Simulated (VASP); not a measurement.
Method: TPSS meta-GGA, VASP's PBE PAW potentials (set 64) (plane waves; VASP).

Input for VASP

### INCAR
```
! general
SYSTEM   =  InAs
PREC     =  Accurate
ENCUT    =  520   ! plane-wave cut-off (eV)
LREAL    =  .FALSE.   ! projection in real space or not
LASPH    =  .TRUE.

! electronic loop
EDIFF    =  1E-7   ! SCF stop (eV)
NELM     =  100
ALGO     =  Normal   ! blocked Davidson
LMAXMIX  =  4   ! l cut-off of mixed one-centre charges
LMIXTAU  =  .TRUE.

! smearing
ISMEAR   =  1
SIGMA    =  0.1   ! width (eV)

! functional
METAGGA  =  TPSS

! ions
ISIF     =  2   ! forces and stress, cell fixed

! output
LWAVE    =  .FALSE.
LCHARG   =  .FALSE.
```

File KPOINTS:
```
K-points
0
Gamma
 10 10 10
0 0 0
```

### POSCAR
```
InAs
1
    0.0000000000     3.1410227672     3.1410227672
    3.1410227672     0.0000000000     3.1410227672
    3.1410227672     3.1410227672     0.0000000000
In As
1 1
Direct
  0.0000000000   0.0000000000   0.0000000000
  0.2500000000   0.2500000000   0.2500000000
```

POTCAR, in this order: In_d As (PBE.64 set). Program: vasp_std.

The resulting files:

**OSZICAR**
```
       N       E                     dE             d eps       ncg     rms          rms(c)
DAV:   1     0.942662441849E+02    0.94266E+02   -0.84362E+03  1227   0.145E+03
DAV:   2    -0.182082436524E+02   -0.11247E+03   -0.10932E+03  1242   0.322E+02
DAV:   3    -0.262672322326E+02   -0.80590E+01   -0.79883E+01  1592   0.926E+01
DAV:   4    -0.264651925636E+02   -0.19796E+00   -0.19781E+00  1370   0.163E+01
DAV:   5    -0.264718587500E+02   -0.66662E-02   -0.66659E-02  1690   0.272E+00    0.450E+00
DAV:   6    -0.237132127445E+02    0.27586E+01   -0.42796E+00  1247   0.377E+01    0.191E+00
DAV:   7    -0.433588507621E+06   -0.43356E+06   -0.41391E+06  1850   0.152E+03    0.101E+02
DAV:   8     0.314740155372E+01    0.43359E+06   -0.12252E+04  1372   0.679E+02    0.572E+01
DAV:   9    -0.220148981557E+02   -0.25162E+02   -0.20430E+02  1488   0.632E+01    0.157E+01
DAV:  10    -0.237694234694E+02   -0.17545E+01   -0.12620E+01  1655   0.149E+01    0.191E+00
DAV:  11    -0.238361878393E+02   -0.66764E-01   -0.44983E-01  1407   0.395E+00    0.142E+00
DAV:  12    -0.238523164496E+02   -0.16129E-01   -0.46392E-02  1438   0.194E+00    0.107E+00
DAV:  13    -0.238270438674E+02    0.25273E-01   -0.18861E-02  1292   0.147E+00    0.719E-01
DAV:  14    -0.238483143807E+02   -0.21271E-01   -0.38586E-03  1257   0.554E-01    0.508E-01
DAV:  15    -0.238442727350E+02    0.40416E-02   -0.91420E-04  1357   0.268E-01    0.445E-01
DAV:  16    -0.238469532304E+02   -0.26805E-02   -0.97299E-04  1242   0.243E-01    0.386E-01
DAV:  17    -0.238465005268E+02    0.45270E-03   -0.25496E-04  1332   0.182E-01    0.377E-01
DAV:  18    -0.238464283778E+02    0.72149E-04   -0.67917E-06  1462   0.214E-02    0.379E-01
DAV:  19    -0.238463244956E+02    0.10388E-03   -0.12151E-05  1257   0.238E-02    0.383E-01
DAV:  20    -0.238497150864E+02   -0.33906E-02   -0.41547E-03  1222   0.413E-01    0.357E-01
DAV:  21    -0.238496823819E+02    0.32705E-04   -0.63000E-05  1567   0.723E-02    0.358E-01
DAV:  22    -0.238497690092E+02   -0.86627E-04   -0.15101E-05  1237   0.347E-02    0.354E-01
DAV:  23    -0.238493141679E+02    0.45484E-03   -0.11442E-05  1242   0.376E-02    0.352E-01
DAV:  24    -0.238490640057E+02    0.25016E-03   -0.13691E-05  1257   0.409E-02    0.352E-01
DAV:  25    -0.238493067256E+02   -0.24272E-03   -0.55857E-06  1262   0.294E-02    0.351E-01
DAV:  26    -0.238492756762E+02    0.31049E-04   -0.12708E-06  1347   0.122E-02    0.351E-01
DAV:  27    -0.238494534654E+02   -0.17779E-03   -0.11462E-06  1242   0.122E-02    0.349E-01
DAV:  28    -0.238495266587E+02   -0.73193E-04   -0.31581E-06  1232   0.187E-02    0.341E-01
DAV:  29    -0.238507689414E+02   -0.12423E-02   -0.60003E-05  1222   0.637E-02    0.290E-01
DAV:  30    -0.238522492006E+02   -0.14803E-02   -0.51963E-05  1347   0.572E-02    0.252E-01
DAV:  31    -0.238543172612E+02   -0.20681E-02   -0.90178E-05  1222   0.700E-02    0.198E-01
DAV:  32    -0.238578355980E+02   -0.35183E-02   -0.26288E-04  1222   0.131E-01    0.151E-01
DAV:  33    -0.238603879289E+02   -0.25523E-02   -0.12611E-04  1252   0.105E-01    0.154E-01
DAV:  34    -0.238613865377E+02   -0.99861E-03   -0.26470E-05  1232   0.489E-02    0.158E-01
DAV:  35    -0.238623684297E+02   -0.98189E-03   -0.29700E-05  1222   0.531E-02    0.162E-01
DAV:  36    -0.238636687555E+02   -0.13003E-02   -0.76058E-05  1222   0.777E-02    0.166E-01
DAV:  37    -0.238644108596E+02   -0.74210E-03   -0.22770E-05  1392   0.468E-02    0.167E-01
DAV:  38    -0.238653762137E+02   -0.96535E-03   -0.45605E-05  1252   0.662E-02    0.170E-01
DAV:  39    -0.238667822556E+02   -0.14060E-02   -0.83556E-05  1222   0.888E-02    0.172E-01
DAV:  40    -0.238673263472E+02   -0.54409E-03   -0.20764E-05  1527   0.424E-02    0.170E-01
DAV:  41    -0.238676285784E+02   -0.30223E-03   -0.37457E-06  1237   0.223E-02    0.170E-01
DAV:  42    -0.238687350505E+02   -0.11065E-02   -0.10798E-04  1222   0.957E-02    0.161E-01
DAV:  43    -0.238689848496E+02   -0.24980E-03   -0.76355E-06  1527   0.281E-02    0.152E-01
DAV:  44    -0.238691962539E+02   -0.21140E-03   -0.37898E-06  1237   0.209E-02    0.139E-01
DAV:  45    -0.238696491463E+02   -0.45289E-03   -0.87167E-05  1222   0.984E-02    0.946E-02
DAV:  46    -0.238686307077E+02    0.10184E-02   -0.32815E-04  1222   0.171E-01    0.493E-02
DAV:  47    -0.238684869782E+02    0.14373E-03   -0.34214E-05  1222   0.568E-02    0.398E-02
DAV:  48    -0.238682211276E+02    0.26585E-03   -0.18265E-04  1222   0.139E-01    0.248E-02
DAV:  49    -0.238682229149E+02   -0.17873E-05   -0.35644E-07  1527   0.452E-03    0.242E-02
DAV:  50    -0.238682345365E+02   -0.11622E-04   -0.16096E-05  1222   0.305E-02    0.154E-02
DAV:  51    -0.238682419445E+02   -0.74080E-05   -0.11723E-05  1272   0.305E-02    0.731E-04
DAV:  52    -0.238682422690E+02   -0.32446E-06   -0.43284E-07  1572   0.497E-03    0.631E-04
DAV:  53    -0.238682425043E+02   -0.23533E-06   -0.16447E-06  1252   0.810E-03    0.304E-04
DAV:  54    -0.238682425713E+02   -0.66940E-07   -0.11519E-07  1127   0.317E-03
   1 F= -.23868243E+02 E0= -.23868316E+02  d E =0.219883E-03
```

OUTCAR:
```
------------------------ aborting loop because EDIFF is reached ----------------------------------------
  FORCE on cell =-STRESS in cart. coord.  units (eV):
  Direction    XX          YY          ZZ          XY          YZ          ZX
  --------------------------------------------------------------------------------------
  Total       -1.0118077     -1.0118077     -1.0118077      0.0000000      0.0000000     -0.0000000
  in kB      -26.1556367    -26.1556367    -26.1556367      0.0000000      0.0000000     -0.0000000
  external PRESSURE =     -26.1556367 kB  Pullay stress =       0.0000000 kB
  volume of cell :       61.98
      direct lattice vectors                 reciprocal lattice vectors
     0.000000000  3.141022767  3.141022767    -0.159183819  0.159183819  0.159183819
     3.141022767  0.000000000  3.141022767     0.159183819 -0.159183819  0.159183819
     3.141022767  3.141022767  0.000000000     0.159183819  0.159183819 -0.159183819
  FREE ENERGIE OF THE ION-ELECTRON SYSTEM (eV)
  ---------------------------------------------------
  free  energy   TOTEN  =       -23.8682425713 eV

  energy  without entropy=      -23.8684624545  energy(sigma->0) =      -23.86831587
```
(Selected blocks of OUTCAR.)

OUTCAR:
```
 val. band max:        3.2745816695   @ k =   0.1000   0.0000   0.0000

 cond. band min:       3.3801134064   @ k =   0.0000   0.0000   0.0000


 Fermi energy:         3.3703700998

 k-point     1 :       0.0000    0.0000    0.0000
  band No.  band energies     occupation
      1     -10.8850      2.00000
      2     -10.8850      2.00000
      3     -10.8850      2.00000
      4     -10.7962      2.00000
      5     -10.7962      2.00000
      6      -7.9523      2.00000
      7       2.7384      2.00000
      8       3.3801      0.83595
      9       3.3801      0.83595
     10       3.3801      0.83595
     11       7.3568      0.00000
     12       7.3568      0.00000
     13       7.3568      0.00000

 k-point     2 :       0.1000    0.0000    0.0000
  band No.  band energies     occupation
      1     -10.8932      2.00000
      2     -10.8823      2.00000
      3     -10.8823      2.00000
      4     -10.7962      2.00000
      5     -10.7962      2.00000
      6      -7.8667      2.00000
      7       1.7573      2.00000
      8       3.2746      2.04037
      9       3.2746      2.04037
     10       4.0761     -0.00000
     11       7.3707      0.00000
     12       7.5203      0.00000
     13       7.5203      0.00000

 k-point     3 :       0.2000    0.0000    0.0000
  band No.  band energies     occupation
      1     -10.9141      2.00000
      2     -10.8758      2.00000
      3     -10.8758      2.00000
      4     -10.7958      2.00000
      5     -10.7958      2.00000
      6      -7.6249      2.00000
      7       0.4755      2.00000
      8       3.0325      2.00002
      9       3.0325      2.00002
     10       4.4460     -0.00000
     11       7.8473      0.00000
     12       7.8592      0.00000
     13       7.8592      0.00000

 k-point     4 :       0.3000    0.0000    0.0000
  band No.  band energies     occupation
      1     -10.9390      2.00000
      2     -10.8688      2.00000
      3     -10.8688      2.00000
...
```

Unless said otherwise, spin-orbit coupling is left out, though it shifts the bands of the heavy elements here.

The compound is InAs in the zinc blende structure. This cell is one point of a volume scan, at 1.06 of the reference volume. The valence and conduction band edges printed above don't enclose a real gap: the threefold level at Γ is partly filled, and their distance only reflects the spacing of the k-mesh. At this volume TPSS puts the single s-like level at Γ below the threefold p-like one, so the run has no gap, whereas real InAs is a semiconductor.
